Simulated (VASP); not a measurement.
Level of theory: PBE GGA with D4 dispersion, VASP's PBE PAW potentials (set 64) (plane waves; VASP).

Input for VASP

### POSCAR
```
MgI2
1
    2.0750000000    -3.5940050000     0.0000000000
    2.0750000000     3.5940050000     0.0000000000
    0.0000000000     0.0000000000     6.8600000000
Mg I
1 2
Direct
  0.0000000000   0.0000000000   0.0000000000
  0.3333330000   0.6666670000   0.2420000000
  0.6666670000   0.3333330000   0.7580000000
```

### KPOINTS
```
kpoints
0
G
 6 6 3
```

**INCAR**
```
SYSTEM = MgI2
PREC = Accurate; ENCUT = 520; LREAL = F
LASPH = T
EDIFF = 1E-6; NELM = 100; ALGO = Normal
LMAXMIX = 4
ISMEAR = 0; SIGMA = 0.05
GGA = PE; IVDW = 13
IBRION = 2; NSW = 60; ISIF = 3
EDIFFG = -0.02
LWAVE = F; LCHARG = F
```

POTCAR, in this order: Mg I (PBE.64 set). Program: vasp_std.

Predict the energy per atom (σ→0), dispersion energy, volume per atom.

```
Quantity                       Result
---------------------  --------------
energy per atom (σ→0)  -2.864 eV/atom
dispersion energy           -0.904 eV
volume per atom         33.87 Å³/atom
```

### OSZICAR
```
...
       N       E                     dE             d eps       ncg     rms          rms(c)
DAV:   1    -0.768830705387E+01   -0.18454E-02   -0.18914E-02   476   0.835E-01    0.866E-02
DAV:   2    -0.768822278671E+01    0.84267E-04   -0.98576E-04   452   0.215E-01    0.535E-02
DAV:   3    -0.768817358095E+01    0.49206E-04   -0.66854E-05   472   0.491E-02    0.233E-02
DAV:   4    -0.768815540231E+01    0.18179E-04   -0.25917E-05   472   0.273E-02    0.104E-02
DAV:   5    -0.768815267228E+01    0.27300E-05   -0.52888E-06   452   0.137E-02    0.773E-03
DAV:   6    -0.768815277204E+01   -0.99755E-07   -0.38415E-07   212   0.457E-03
   4 F= -.85923187E+01 E0= -.85923187E+01  d E =-.184318E-03
```

The compound is MgI2 in the 1T layered structure. This run relaxes it. Symmetry was kept, so distortions that lower it aren't found. The start is a generated 1T cell, not yet relaxed at this level.
